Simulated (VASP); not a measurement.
Computed with RPBE GGA, VASP's PBE PAW potentials (set 64) (plane waves; VASP).

Input for VASP

INCAR:
```
GGA  =  RP   ! RPBE
NSW  =  30   ! most ionic steps
ALGO  =  Normal   ! blocked Davidson
LREAL  =  .FALSE.
PREC  =  Accurate
ISMEAR  =  0   ! Gaussian
LASPH  =  .TRUE.
ENCUT  =  520
LMAXMIX  =  4
LWAVE  =  .FALSE.
LCHARG  =  .FALSE.
SYSTEM  =  Mg3Sb2
ISIF  =  4
EDIFFG  =  -0.01   ! ionic stop
EDIFF  =  1E-7   ! SCF stop (eV)
IBRION  =  2   ! conjugate gradients
NELM  =  100   ! most electronic steps
SIGMA  =  0.05   ! width (eV)
```

KPOINTS:
```
Automatic mesh
0
Gamma
6 6 3
0 0 0
```

File POSCAR:
```
Mg3Sb2
1.0
  2.3478207888  -4.0665450629   0.0000000000
  2.3478207888   4.0665450629   0.0000000000
  0.0000000000   0.0000000000   7.3989647655
Mg Sb
3 2
Cart
  0.0000000000   0.0000000000   0.0000000000
  2.3478207888   1.3555177320   4.6892147948
  2.3478207888  -1.3555177320   2.7097499707
  2.3478207888   1.3555177320   1.6792473605
  2.3478207888  -1.3555177320   5.7197174050
```

POTCAR, in this order: Mg Sb (PBE.64 set). Program: vasp_std.

What VASP printed:

### OSZICAR
```
       N       E                     dE             d eps       ncg     rms          rms(c)
DAV:   1     0.493275261172E+02    0.49328E+02   -0.50582E+03   408   0.989E+02
DAV:   2    -0.967857188754E+01   -0.59006E+02   -0.54489E+02   484   0.135E+02
DAV:   3    -0.138852792088E+02   -0.42067E+01   -0.40946E+01   536   0.376E+01
DAV:   4    -0.139703618011E+02   -0.85083E-01   -0.84969E-01   472   0.597E+00
DAV:   5    -0.139716966611E+02   -0.13349E-02   -0.13347E-02   504   0.934E-01    0.435E+00
DAV:   6    -0.134739226297E+02    0.49777E+00   -0.71919E-01   472   0.389E+00    0.269E+00
DAV:   7    -0.133753155352E+02    0.98607E-01   -0.50998E-01   488   0.345E+00    0.104E+00
DAV:   8    -0.133771557380E+02   -0.18402E-02   -0.26662E-02   448   0.104E+00    0.529E-02
DAV:   9    -0.133772681821E+02   -0.11244E-03   -0.73163E-04   488   0.201E-01    0.327E-02
DAV:  10    -0.133774623710E+02   -0.19419E-03   -0.28476E-04   448   0.104E-01    0.110E-02
DAV:  11    -0.133775079588E+02   -0.45588E-04   -0.75897E-05   432   0.519E-02    0.103E-02
DAV:  12    -0.133775134263E+02   -0.54675E-05   -0.14072E-05   460   0.221E-02    0.642E-03
DAV:  13    -0.133775149276E+02   -0.15013E-05   -0.27141E-06   452   0.972E-03    0.104E-03
DAV:  14    -0.133775150450E+02   -0.11740E-06   -0.83840E-07   456   0.518E-03    0.478E-04
DAV:  15    -0.133775151664E+02   -0.12147E-06   -0.53747E-08   348   0.157E-03    0.311E-04
DAV:  16    -0.133775151621E+02    0.43314E-08   -0.54327E-09   252   0.489E-04
   1 F= -.13377515E+02 E0= -.13377488E+02  d E =-.133775E+02
       N       E                     dE             d eps       ncg     rms          rms(c)
DAV:   1    -0.133782370427E+02   -0.72188E-03   -0.92889E-03   452   0.561E-01    0.392E-02
DAV:   2    -0.133781833007E+02    0.53742E-04   -0.31978E-04   504   0.110E-01    0.235E-02
DAV:   3    -0.133781385406E+02    0.44760E-04   -0.11418E-04   488   0.559E-02    0.262E-03
DAV:   4    -0.133781392453E+02   -0.70470E-06   -0.68724E-06   448   0.156E-02    0.227E-03
DAV:   5    -0.133781392768E+02   -0.31511E-07   -0.70881E-08   308   0.235E-03
   2 F= -.13378139E+02 E0= -.13378123E+02  d E =-.624115E-03
       N       E                     dE             d eps       ncg     rms          rms(c)
DAV:   1    -0.133790847424E+02   -0.94550E-03   -0.39653E-02   456   0.116E+00    0.812E-02
DAV:   2    -0.133788489904E+02    0.23575E-03   -0.13705E-03   488   0.227E-01    0.485E-02
DAV:   3    -0.133786538055E+02    0.19518E-03   -0.49272E-04   484   0.116E-01    0.544E-03
DAV:   4    -0.133786569046E+02   -0.30992E-05   -0.29755E-05   448   0.325E-02    0.470E-03
DAV:   5    -0.133786570527E+02   -0.14807E-06   -0.35826E-07   456   0.489E-03    0.358E-03
DAV:   6    -0.133786572914E+02   -0.23874E-06   -0.42239E-07   428   0.444E-03    0.549E-04
DAV:   7    -0.133786573065E+02   -0.15055E-07   -0.12147E-08   220   0.833E-04
   3 F= -.13378657E+02 E0= -.13378652E+02  d E =-.114214E-02
       N       E                     dE             d eps       ncg     rms          rms(c)
DAV:   1    -0.133787893810E+02   -0.13209E-03   -0.34907E-03   424   0.372E-01    0.136E-02
DAV:   2    -0.133787943285E+02   -0.49474E-05   -0.17178E-04   464   0.856E-02    0.688E-03
DAV:   3    -0.133787914978E+02    0.28306E-05   -0.10781E-05   488   0.208E-02    0.258E-03
DAV:   4    -0.133787915222E+02   -0.24400E-07   -0.18200E-06   464   0.861E-03    0.122E-03
DAV:   5    -0.133787915779E+02   -0.55665E-07   -0.27721E-07   436   0.304E-03
   4 F= -.13378792E+02 E0= -.13378787E+02  d E =-.134271E-03
       N       E                     dE             d eps       ncg     rms          rms(c)
DAV:   1    -0.133788282724E+02   -0.36750E-04   -0.43740E-03   424   0.416E-01    0.153E-02
DAV:   2    -0.133788346607E+02   -0.63882E-05   -0.21577E-04   464   0.959E-02    0.772E-03
DAV:   3    -0.133788311566E+02    0.35041E-05   -0.13473E-05   488   0.233E-02    0.291E-03
DAV:   4    -0.133788311843E+02   -0.27713E-07   -0.22851E-06   460   0.964E-03    0.138E-03
DAV:   5    -0.133788312567E+02   -0.72463E-07   -0.36891E-07   500   0.345E-03
   5 F= -.13378831E+02 E0= -.13378827E+02  d E =-.173950E-03
```

OUTCAR:
```
------------------------ aborting loop because EDIFF is reached ----------------------------------------
  FORCE on cell =-STRESS in cart. coord.  units (eV):
  Direction    XX          YY          ZZ          XY          YZ          ZX
  --------------------------------------------------------------------------------------
  Total       -1.0331792     -1.0331793     -1.0206814     -0.0000000      0.0000000      0.0000000
  in kB      -11.7164156    -11.7164164    -11.5746876     -0.0000000      0.0000000      0.0000000
  external PRESSURE =     -11.6691732 kB  Pullay stress =       0.0000000 kB
  volume of cell :      141.28
      direct lattice vectors                 reciprocal lattice vectors
     2.342661195 -4.057608361  0.000000000     0.213432485 -0.123225298  0.000000000
     2.342661195  4.057608361  0.000000000     0.213432485  0.123225298 -0.000000000
     0.000000000  0.000000000  7.431592395    -0.000000000 -0.000000000  0.134560663
 POSITION                                       TOTAL-FORCE (eV/Angst)
 -----------------------------------------------------------------------------------
      0.00000      0.00000      0.00000        -0.000000      0.000000      0.000000
      2.34266      1.35254      4.70400        -0.000000     -0.000000     -0.003896
      2.34266     -1.35254      2.72760        -0.000000      0.000000      0.003896
      2.34266      1.35254      1.69897         0.000000     -0.000000     -0.005699
      2.34266     -1.35254      5.73262        -0.000000      0.000000      0.005699
 -----------------------------------------------------------------------------------
    total drift:                                0.000000      0.000000      0.000000
  FREE ENERGIE OF THE ION-ELECTRON SYSTEM (eV)
  ---------------------------------------------------
  free  energy   TOTEN  =       -13.3788312567 eV

  energy  without entropy=      -13.3788225433  energy(sigma->0) =      -13.37882690

 reached required accuracy - stopping structural energy minimisation
```
(Selected blocks of OUTCAR.)

**CONTCAR**
```
Mg3Sb2
   1.00000000000000
     2.3426611952174001   -4.0576083611739868    0.0000000000000000
     2.3426611952174001    4.0576083611739868    0.0000000000000000
     0.0000000000000000    0.0000000000000000    7.4315923949500000
  Mg              Sb
     3     2
Direct
     0.0000000000000000    0.0000000000000000    0.0000000000000000
     0.3333330000000032    0.6666669999999968    0.6329729355815791
     0.6666669999999968    0.3333330000000032    0.3670270644184210
     0.3333330000000032    0.6666669999999968    0.2286150510778996
     0.6666669999999968    0.3333330000000032    0.7713849489221004
```

The compound is Mg3Sb2 in the a-la2o3 structure. This cell is one point of a volume scan, at 1.03 of the reference volume. Symmetry was kept, so distortions that lower it aren't found.
